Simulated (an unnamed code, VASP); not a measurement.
# Ti3N2F2 (Ti3N2F2 MXene sheet) in two plane-wave programs, part 3 of 3

Aim: how closely do two programs agree when they are given the same cell, functional and k mesh? The cell is taken from a series of runs on this material, whose earlier steps may have relaxed, scaled, displaced or heated it; both programs get it as it stands.

VASP 6.6.1 and the unnamed code.

So far: The starting structure; VASP: zone-centre phonons, PBE.

### Step 3. The unnamed code: zone-centre phonons, PBE

Level of this step: the unnamed code beside VASP: Kohn-Sham DFT, plane waves, PBE (unnamed code).

The unnamed code runs on its default PAW (the set named soft_2) files.

The same cell, functional, mesh and smearing now go to the unnamed code, which takes its cutoff from its data sets.

File input.yaml:

```yaml
crystal:
  lattice:
    - [3.0192466924, 0.0, 0.0]
    - [-1.5096233462, 2.6147443359, 0.0]
    - [0.0, 0.0, 38.3002827643]
  atoms:
    - { symbol: F, position: [0.0, 0.0, 0.1630257741] }
    - { symbol: Ti, position: [0.3333333333, 0.6666666667, 0.1961022938] }
    - { symbol: "N", position: [0.6666666667, 0.3333333333, 0.2244985318] }
    - { symbol: Ti, position: [0.0, 0.0, 0.2571782579] }
    - { symbol: "N", position: [0.3333333333, 0.6666666667, 0.2898579841] }
    - { symbol: Ti, position: [0.6666666667, 0.3333333333, 0.3182542221] }
    - { symbol: F, position: [0.0, 0.0, 0.3513307418] }
  periodic: [true, true, false]
kpoints:
  mp_grid: { grid: [6, 6, 1] }
hamiltonian:
  xc: pbe
scf:
  occupations: { method: methfessel_paxton, width: 0.2 }
output:
  eigenvalues: true
phonons:
  method: dfpt
  qmesh: [2, 2, 1]
  temperatures: { t_max: 1000, t_step: 50 }
  qpath:
    path:
      - [0.0, 0.0, 0.0]
      - [0.5, 0.0, 0.0]
      - [0.33333333, 0.33333333, 0.0]
      - [0.0, 0.0, 0.0]
    npoints: 10
```

Command:

```console
dft run input.yaml --threads 4 --pin off --max-ram 16384MiB --backend cpu --events-out ev --progress --plain --runs-dir out
```

Numbers of over 12 decimals in the logs are rounded to 6 here.

Output:

```text
Warning: crystal.symmetry: narrowed to the stabiliser of the run's FFT grids — unitary ops 12 → 6. A phonons.method: dfpt run fills in the rows of the dynamical matrix that it does not solve by its symmetry operations, which is exact only for operations that map its FFT grids onto themselves: filled in by any other, the frequencies could depend on the order in which like atoms are typed, or, by more than the grids' own error, on where the crystal sits among the grids' points. Excluded: 6 operations. The run can therefore solve more perturbations, solve them on more k-points, or both, and cost more. [rest of the remark cut]
Engine: dft, aarch64-unknown-linux-gnu
Pseudopotentials: kind: paw
Pseudopotential: F, paw, valence charge 7, recommended cutoff 420 eV (normal), F.paw
Pseudopotential: Ti, paw, valence charge 12, recommended cutoff 420 eV (normal), Ti.paw
Pseudopotential: N, paw, valence charge 5, recommended cutoff 420 eV (normal), N.paw
Functional definition: PBE
  parameter kappa = 0.804
  parameter beta = 0.066725
  exchange = pbe_x(kappa = kappa, mu = beta*pi^2/3)
  correlation = pbe_c(beta = beta)
Crystal: 7 atoms, lattice volume = 302.364 Å³
Basis set: ecut = 420 eV, 5793 PW (Γ), exchange–correlation on 48×48×540 points (8 copies of the dense FFT grid, shifted against one another)
Bands: 37, of which v1, the nominal top of the filled ones, is band 30 counted from 1 (29 counted from 0)
Symmetry: 12 space group operations
k-points: 7 of 36 (irreducible under 6 space group operations, time reversal used)
Non-local potential: F, projectors of the file, l = 0: 2, l = 1: 2, l = 2: 1
Non-local potential: Ti, projectors of the file, l = 0: 3, l = 1: 2, l = 2: 3, l = 3: 1
Non-local potential: N, projectors of the file, l = 0: 2, l = 1: 2, l = 2: 1
PAW form: soft (Blöchl's): semilocal exchange-correlation on the pseudo side does not see the compensation charge
PAW one-centre angular grid: F, 110 points (default); XC on 64 Gauss nodes
PAW one-centre angular grid: Ti, 590 points (default); XC on 64 Gauss nodes
PAW one-centre angular grid: N, 110 points (default); XC on 64 Gauss nodes
Initial density: superposition of atomic densities (neutral atoms: chi_scale 0, normalization atom), corrected by the library's trained network
Initial wavefunctions: pseudopotential atomic-orbital guess
Functional: x = pbe(κ = 0.804, μ = 0.219515), c = pbe(β = 0.066725)
SCF iter   1: F=—  HF=-9893.658529 eV  |F-HF|=—  |Δ(HF+E_count)|=         —  Δρ=2.44e-3  dr2=1.74e-2  ethr=1.77e-3  ⟨swp⟩=9.0  Hψ=1543  notcnv=0
preconditioner: auto → LDOS  [metal: Δε(μ)=0.114 eV  Ē_g=8.149 eV  σ=0.200 eV  W_gap=0.46  n_scr=24 (ndim 8)  ℏωp=12.1 eV  f_vac=0.749  D(μ)=4.27/eV (n_scr^D=18)  β→1.0]
SCF iter   2: F=—  HF=-9893.660012 eV  |F-HF|=—  |Δ(HF+E_count)|=   1.48e-3  S|Δr|=    0.00e0  Δρ=1.18e-3  dr2=2.75e-3  ethr=2.91e-5  ⟨swp⟩=3.4  Hψ=652  notcnv=0
SCF iter   3: F=—  HF=-9893.659180 eV  |F-HF|=—  |Δ(HF+E_count)|=   8.32e-4  S|Δr|=    0.00e0  Δρ=2.15e-4  dr2=1.24e-4  ethr=4.59e-6  ⟨swp⟩=3.4  Hψ=598  notcnv=0
SCF iter   4: F=—  HF=-9893.659204 eV  |F-HF|=—  |Δ(HF+E_count)|=   2.34e-5  S|Δr|=    0.00e0  Δρ=7.78e-5  dr2=3.51e-5  ethr=2.06e-7  ⟨swp⟩=3.3  Hψ=575  notcnv=0
SCF iter   5: F=—  HF=-9893.659201 eV  |F-HF|=—  |Δ(HF+E_count)|=   2.38e-6  S|Δr|=    0.00e0  Δρ=2.12e-5  dr2=1.63e-6  ethr=5.84e-8  ⟨swp⟩=2.9  Hψ=433  notcnv=0
SCF iter   6: F=—  HF=-9893.659255 eV  |F-HF|=—  |Δ(HF+E_count)|=   5.36e-5  S|Δr|=    0.00e0  Δρ=9.63e-6  dr2=2.02e-7  ethr=2.71e-9  ⟨swp⟩=3.0  Hψ=551  notcnv=0
SCF iter   7: F=—  HF=-9893.659255 eV  |F-HF|=—  |Δ(HF+E_count)|=   3.07e-7  S|Δr|=    0.00e0  Δρ=2.09e-6  dr2=1.25e-8  ethr=3.37e-10  ⟨swp⟩=3.7  Hψ=685  notcnv=0
SCF iter   8: F=—  HF=-9893.659255 eV  |F-HF|=—  |Δ(HF+E_count)|=   6.90e-8  S|Δr|=    0.00e0  Δρ=4.51e-7  dr2=6.31e-10  ethr=2.08e-11  ⟨swp⟩=3.3  Hψ=577  notcnv=0
SCF iter   9: F=—  HF=-9893.659255 eV  |F-HF|=—  |Δ(HF+E_count)|=   2.55e-8  S|Δr|=    0.00e0  Δρ=2.57e-7  dr2=1.88e-10  ethr=1.05e-12  ⟨swp⟩=3.4  Hψ=619  notcnv=0
SCF iter  10: F=-9893.659255 eV  HF=-9893.659255 eV  |F-HF|=1.75e-10  |Δ(HF+E_count)|=  8.13e-10  S|Δr|=    0.00e0  Δρ=5.17e-8  dr2=5.56e-12  ethr=1.00e-12  ⟨swp⟩=14.7  Hψ=2239  notcnv=0
SCF 1 converged in 10 iterations: F = -9893.659255 eV  dr2 = 5.56e-12
  greatest PAW one-centre occupation: 0.999 electrons in one spin orbital (limit 2), on the Ti atom at site 5 (counted from 0), in its partial waves of l = 0
phonons: the bands overlap, so this run is a metal and interpolates without the dipole-dipole term. If the crystal is really an insulator or semiconductor, its LO-TO splitting is missing
NSCF: frozen V_eff on 7 k-points
WARN: eigensolver did not converge (k=0): 1 band(s) unlocked after 2 eigensolves, warm-restarted (20 sweeps on the last) at ethr=1.50e-12 eV (storage-precision floor; scheduled 1.00e-12 eV) (lowest unlocked band 36, counted from 0; max residual 8.47e-6 eV among the unlocked bands, 8.47e-6 eV over every band; other slots of this pass that fall short are told together in one closing line; warning suppressed until the next SCF loop or pass starts)
WARN: eigensolver did not converge in 4 slots of this pass, the one above among them; of largest residual over every band (k=5): 1 band(s) unlocked (lowest unlocked band 36, counted from 0; max residual 2.52e-5 eV among the unlocked bands, 2.52e-5 eV over every band); of lowest unlocked band (k=0): band 36
NSCF: frozen V_eff on 13 k-points
DFPT response loops at q = (0, 0, 0) (fractional): preconditioner auto → none (partly filled bands, converged f_vac=0.749); β = 0.50; Broyden in place of MSR1
NSCF: frozen V_eff on 26 k-points
DFPT response loops at q = (0, -0.5, 0) (fractional): mixed as the last ones told, above
SCF converged after 10 iterations
Stability not checked: this state was not tested for a lower state beside it, because cold or Methfessel-Paxton smearing, or corrected tetrahedra, fill the levels in a way that the test cannot read (fill_not_monotonic; see scf.lower_state_search)
Free energy (F): -9893.659255 eV
Harris-Foulkes:  -9893.659255 eV  (|F-HF|=1.75e-10)
Internal energy: -9893.667472 eV  (E = F + TS)
E sigma→0 (E₀):  -9893.661309 eV
Entropy (-TS):   0.008217 eV (1.174 meV/atom)
Fermi energy:    -4.352599 eV
--- Per-component energies (eV) ---
  E_band       = -1550.541336
  E_kinetic    = 1500.261033
  E_local      = -285477.164726  (includes V_loc(G=0)·N_el)
  E_nonlocal   = 259.273162
  E_hartree    = 141789.042475
  E_xc         = -576.841423
  E_vxc        = -729.669152  (∫ρ·V_xc dr)
  E_paw        = -3797.479694  (= ΣΔE_a)
  E_vpaw       = -681.330784  (= ΣTr[D̂ρ^β])
  E_aug_tail   = 0.004571  (compensation charges beyond the density's cutoff)
  E_ewald      = 136409.237129
  E_smearing   = 0.008217  (= −TS)
  E_closure    = -0.000000  (closes the sum)
  Σ components = -9893.659255   (vs F -9893.659255, Δ=0.00e0)
--- Band table (eV; the first three rows and the last of 7) ---
  k-point 0: bands = [... 26 lower, -8.2985, -8.2985, -5.0042, -5.0042, -4.8198, -4.1078, -4.1078, -3.6375, ... 3 higher]
  k-point 1: bands = [... 26 lower, -8.8332, -8.5912, -5.6627, -4.5568, -4.5367, -4.2109, -3.8316, -3.8105, ... 3 higher]
  k-point 2: bands = [... 26 lower, -9.1703, -8.8121, -6.6661, -4.6002, -3.6304, -3.5428, -3.3090, -3.1756, ... 3 higher]
  k-point 6: bands = [... 26 lower, -9.6349, -9.6349, -4.2788, -4.2788, -4.1148, -3.6316, -3.5664, -3.5664, ... 3 higher]
--- Phonons (Γ-DFPT): 14 representative perturbations + reference (Σ response iterations 78) ---
  ASR residual: 4.544e-5 → 0.000e0 eV/Å²; symmetrization residual: 1.475e-5 eV/Å²
  The last average, over the group as it would stand without the narrowing to the FFT grids, took up to 4.773e-6 eV/Å² of the zone centre's force constants
  ASR residual per site (eV/Å²): 4.54e-5 2.65e-5 3.22e-5 2.48e-5 3.07e-5 2.71e-5 3.88e-5
  Γ frequencies (cm⁻¹): 0.00 0.00 0.00 116.23 116.23 173.54 199.04 199.04 249.73 249.73 255.95 255.95 271.15 464.32 473.80 526.88 532.85 532.85 533.71 543.67 543.67
--- Phonons (arbitrary-q DFPT): 2 irreducible q on the 2×2×1 mesh ---
  q = [0.0000, 0.0000, 0.0000] (star 1, of the zone-centre solve; hermiticity 1.53e-6, symmetrization 1.33e-12, taken by the last average 2.47e-7): 0.00 0.00 0.00 116.23 116.23 173.54 199.04 199.04 249.73 249.73 255.95 255.95 271.15 464.32 473.80 526.88 532.85 532.85 533.71 543.67 543.67
  q = [0.0000, -0.5000, 0.0000] (star 3, 21 solved perturbations on 13 of 36 k-point pairs; hermiticity 6.58e-7, symmetrization 1.28e-10, taken by the last average 1.59e-6): -169.92 -68.32 102.51 141.50 151.20 197.65 206.18 219.49 247.65 249.28 272.49 286.68 288.00 374.31 378.35 517.40 530.59 531.20 542.36 558.60 559.27
  sum rule: each row above includes the acoustic sum rule's correction from the zone centre's row sums; it moved no ω² by more than (0.81 cm⁻¹)²
  mesh force constants: q→R imaginary residual 2.34e-17; ASR residual 4.544e-5 → 0.000e0 eV/Å²; symmetrization residual 1.243e-14 eV/Å²
  interpolated dispersion: 31 rows × 21 modes
  density of states and harmonic sums: on the 24×24×1 q-mesh, interpolated from the force constants of a 2×2×1 supercell (no non-analytic term)
  largest difference from the sums on the solved wave vectors: F 2.13e-1 eV, S 2.88e-4 and C_V 7.54e-5 eV/K
  zero-point energy: 0.393645 eV/cell   skipped modes (ω ≤ 0): 85, of them read as no rigid motion or as one in doubt: 82 (1.382e0 modes/cell left out, lowest -169.92 cm⁻¹)   left out of the sums: 6.61e-2 of the cell's modes: C_V's classical limit lies that fraction below 3 k_B per atom; for a crystal, a wire or a layer, F and S can be off by more, and a phonons.interpolated_qmesh denser along its periods is the remedy for the sampling
```

Wall time 3.5 min (4 threads of Arm Neoverse V2, shared host); peak memory 1.3 GiB.

In the SCF lines HF is the Harris–Foulkes energy and dr2 the Hartree energy of the density residual, in eV; the loop may stop once dr2 is under the threshold and the program's other checks hold. Hψ counts applications of the Hamiltonian.

### Step 4. Comparison

Known differences besides the potentials themselves: the unnamed code cuts the interaction across the vacuum, VASP repeats the sheet without a dipole correction; VASP's run holds the zone centre alone; the cutoff is 420 eV in the unnamed code and 600 eV in VASP. Total energies have different zeros and are not compared.

Both answers:

```csv
quantity,unnamed code,VASP,difference
optical mode 1 to 2 (cm⁻¹),116.2,119.5,-2.76 %
optical mode 3 (cm⁻¹),173.5,174.7,-0.67 %
optical mode 4 to 5 (cm⁻¹),199.0,201.8,-1.37 %
optical mode 6 to 7 (cm⁻¹),249.7,256.5,-2.63 %
optical mode 8 to 9 (cm⁻¹),255.9,262.9,-2.64 %
optical mode 10 (cm⁻¹),271.1,272.6,-0.52 %
optical mode 11 (cm⁻¹),464.3,476.2,-2.49 %
optical mode 12 (cm⁻¹),473.8,480.8,-1.46 %
optical mode 13 (cm⁻¹),526.9,529.0,-0.40 %
optical mode 14 to 15 (cm⁻¹),532.9,537.8,-0.92 %
optical mode 16 (cm⁻¹),533.7,542.7,-1.66 %
optical mode 17 to 18 (cm⁻¹),543.7,547.1,-0.62 %
```

Modes are paired by rising frequency, not by their patterns, so a pair may set unlike modes beside each other; they are those without the splitting of longitudinal modes. Where the cell holds vacuum, a pressure given here is an average over it and none of the material.

### Step 5. What came out

```yaml
r_m_s_difference_of_the_optical_zone_centre_modes_each_program_s_sorted_by_frequency_zone_centre_phonons_pbe: 5.7 cm⁻¹
difference_in_optical_mode_1_to_2_zone_centre_phonons_pbe: -2.8 %
```

**Reading.** The r.m.s. difference of the optical zone-centre modes, each program's sorted by frequency is 5.7 cm⁻¹ (zone-centre phonons, PBE). Among the rows given in per cent, the largest difference of the zone-centre phonons, PBE pair is in optical mode 1 to 2, -2.8 %. How closely two codes agree says nothing of how well the functional describes the real material.

[Lines on the potential files, build, host, timing and source positions are cut from VASP's logs without a mark.]

[Logs are printed without paths, hosts, clocks, repeated set-up lines and the standing remarks that a program may print on its own settings, such as how far it seeks lower states.]

[Hosts, paths, dates, database ids (printed as entryN), source tags and the programs' standing remarks are cut or masked in the printed files.]

[VASP runs that did not converge can be left out without a line of their own.]
